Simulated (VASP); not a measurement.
All values below come from PBEsol GGA, VASP's PBE PAW potentials (set 64) (plane waves; VASP).

VASP input:

**INCAR**
```
SYSTEM = Li4WO5
PREC = Accurate; ENCUT = 520; LREAL = .FALSE.
LASPH = .TRUE.
EDIFF = 1E-7; NELM = 100; ALGO = Normal
LMAXMIX = 6
ISMEAR = 0; SIGMA = 0.01
GGA = PS
ISIF = 2
LWAVE = .FALSE.; LCHARG = .FALSE.
DIPOL = 0.123 0.137 0.151
LCALCPOL = .TRUE.
```

### KPOINTS
```
Automatic mesh
0
Gamma
7 7 7
0 0 0
```

### POSCAR
```
Li4WO5
6.5575590
 -0.5000000237   0.5000000261   0.3117516770
  0.5000000237  -0.5000000261   0.3117516770
  0.5000000261   0.5000000237  -0.3117516770
Li W O
4 1 5
Cartesian
 -0.1005782770   0.3150358241   0.3119131644
  0.1849642021   0.3994217466   0.0001614874
  0.6005783031   0.1849641996   0.0001614874
  0.3150358240   0.1005782770   0.3119131644
 -0.0000000000   0.0000000000   0.6236648414
  0.4116594832  -0.2256520467   0.3119131644
  0.2256520468   0.4116594832   0.3119131644
  0.0883405429   0.7256520704   0.0001614874
  0.2743479793   0.0883405405   0.0001614874
  0.0000000000  -0.0000000000   0.3119131644
```

POTCAR, in this order: Li_sv W_sv O (PBE.64 set). Program: vasp_std.

The resulting files:

**OSZICAR**
```
       N       E                     dE             d eps       ncg     rms          rms(c)
DAV:   1     0.539289560566E+03    0.53929E+03   -0.29263E+04  3536   0.183E+03
DAV:   2    -0.343927626668E+02   -0.57368E+03   -0.55976E+03  4148   0.505E+02
DAV:   3    -0.797360394262E+02   -0.45343E+02   -0.45204E+02  5050   0.130E+02
DAV:   4    -0.830164854478E+02   -0.32804E+01   -0.32696E+01  5688   0.289E+01
DAV:   5    -0.832167402225E+02   -0.20025E+00   -0.20023E+00  5142   0.510E+00    0.502E+01
DAV:   6    -0.702001420203E+02    0.13017E+02   -0.59089E+01  4088   0.505E+01    0.120E+01
DAV:   7    -0.700416899064E+02    0.15845E+00   -0.56963E+00  4208   0.136E+01    0.113E+01
DAV:   8    -0.699469833452E+02    0.94707E-01   -0.11467E+00  4188   0.805E+00    0.369E+00
DAV:   9    -0.698912890974E+02    0.55694E-01   -0.20306E-01  4360   0.317E+00    0.855E-01
DAV:  10    -0.698901658261E+02    0.11233E-02   -0.32840E-02  5152   0.925E-01    0.265E-01
DAV:  11    -0.698901284135E+02    0.37413E-04   -0.22577E-03  4528   0.369E-01    0.812E-02
DAV:  12    -0.698902016502E+02   -0.73237E-04   -0.35147E-04  4710   0.118E-01    0.192E-02
DAV:  13    -0.698902036055E+02   -0.19554E-05   -0.19236E-05  4774   0.315E-02    0.379E-03
DAV:  14    -0.698902037801E+02   -0.17457E-06   -0.24390E-06  4924   0.944E-03    0.255E-03
DAV:  15    -0.698902038305E+02   -0.50383E-07   -0.47824E-07  3476   0.425E-03
   1 F= -.69890204E+02 E0= -.69890204E+02  d E =-.935575E-71
```

### OUTCAR
```
------------------------ aborting loop because EDIFF is reached ----------------------------------------
  FORCE on cell =-STRESS in cart. coord.  units (eV):
  Direction    XX          YY          ZZ          XY          YZ          ZX
  --------------------------------------------------------------------------------------
  Total        0.8009614      0.8009614     -3.4912869     -0.0000000      0.0000000      0.0000000
  in kB       14.5977759     14.5977759    -63.6298140     -0.0000001      0.0000000      0.0000000
  external PRESSURE =     -11.4780874 kB  Pullay stress =       0.0000000 kB
  volume of cell :       87.91
      direct lattice vectors                 reciprocal lattice vectors
    -3.278779655  3.278779671  2.044330015     0.000000000  0.152495761  0.244578907
     3.278779655 -3.278779671  2.044330015     0.152495761 -0.000000000  0.244578907
     3.278779671  3.278779655 -2.044330015     0.152495761  0.152495761  0.000000000
 POSITION                                       TOTAL-FORCE (eV/Angst)
 -----------------------------------------------------------------------------------
     -0.65955      2.06587      2.04539         0.053316     -0.120325      0.000000
      1.21291      2.61923      0.00106         0.120325      0.053316      0.000000
      3.93833      1.21291      0.00106        -0.053316      0.120325     -0.000000
      2.06587      0.65955      2.04539        -0.120325     -0.053316     -0.000000
      0.00000      0.00000      0.00106        -0.000000      0.000000      0.000000
      2.69948     -1.47973      2.04539        -0.075057      0.292727     -0.000000
      1.47973      2.69948      2.04539        -0.292727     -0.075057      0.000000
      0.57930      4.75851      0.00106         0.075057     -0.292727      0.000000
      1.79905      0.57930      0.00106         0.292727      0.075057     -0.000000
      0.00000      0.00000      2.04539        -0.000000      0.000000      0.000000
 -----------------------------------------------------------------------------------
    total drift:                                0.000000      0.000000     -0.000011
  FREE ENERGIE OF THE ION-ELECTRON SYSTEM (eV)
  ---------------------------------------------------
  free  energy   TOTEN  =       -69.8902038305 eV

  energy  without entropy=      -69.8902038305  energy(sigma->0) =      -69.89020383

            Ionic dipole moment: p[ion]=(    -0.78691     4.35422    -6.28630 ) |e| Angst

 Total electronic dipole moment: p[elc]=(     0.00000     0.00000    -0.05930 ) |e| Angst
```
(Selected blocks of OUTCAR.)

### OUTCAR
```
 val. band max:        2.8466030189   @ k =   0.0000   0.0000   0.0000

 cond. band min:       5.5443985840   @ k =  -0.4286   0.4286  -0.0000


 Fermi energy:         2.9703879301

 k-point     1 :       0.0000    0.0000    0.0000
  band No.  band energies     occupation
      1     -71.4362      2.00000
      2     -39.0844      2.00000
      3     -39.0358      2.00000
      4     -39.0355      2.00000
      5     -39.0355      2.00000
      6     -35.7080      2.00000
      7     -35.6420      2.00000
      8     -35.6420      2.00000
      9     -14.7588      2.00000
     10     -13.9556      2.00000
     11     -13.5424      2.00000
     12     -12.5701      2.00000
     13     -12.5701      2.00000
     14      -2.0679      2.00000
     15      -1.2188      2.00000
     16      -0.7918      2.00000
     17      -0.6105      2.00000
     18      -0.6105      2.00000
     19      -0.0902      2.00000
     20       0.0327      2.00000
     21       0.0327      2.00000
     22       1.0147      2.00000
     23       1.7388      2.00000
     24       1.7388      2.00000
     25       1.9623      2.00000
     26       2.4466      2.00000
     27       2.8466      2.00000
     28       2.8466      2.00000
     29       5.8758      0.00000
     30       5.8758      0.00000
     31       7.0594      0.00000
     32       7.8112      0.00000
     33      10.4465      0.00000
     34      12.2945      0.00000

 k-point     2 :       0.1429    0.0000    0.0000
  band No.  band energies     occupation
      1     -71.4362      2.00000
      2     -39.0811      2.00000
      3     -39.0385      2.00000
      4     -39.0363      2.00000
      5     -39.0349      2.00000
      6     -35.7141      2.00000
      7     -35.6418      2.00000
      8     -35.6418      2.00000
      9     -14.6286      2.00000
     10     -13.9044      2.00000
     11     -13.5530      2.00000
     12     -12.6132      2.00000
     13     -12.5997      2.00000
     14      -1.9633      2.00000
...
```

Unless said otherwise, spin-orbit coupling is left out, though it shifts the bands of the heavy elements here.

The structure comes from a computed database's Li4WO5 entry (I4); how it stands against other phases isn't given here. The cell here isn't a relaxed minimum: its atoms sit at the centrosymmetric end (I4/m) of a polarisation path from the polar structure, so forces and stress remain.
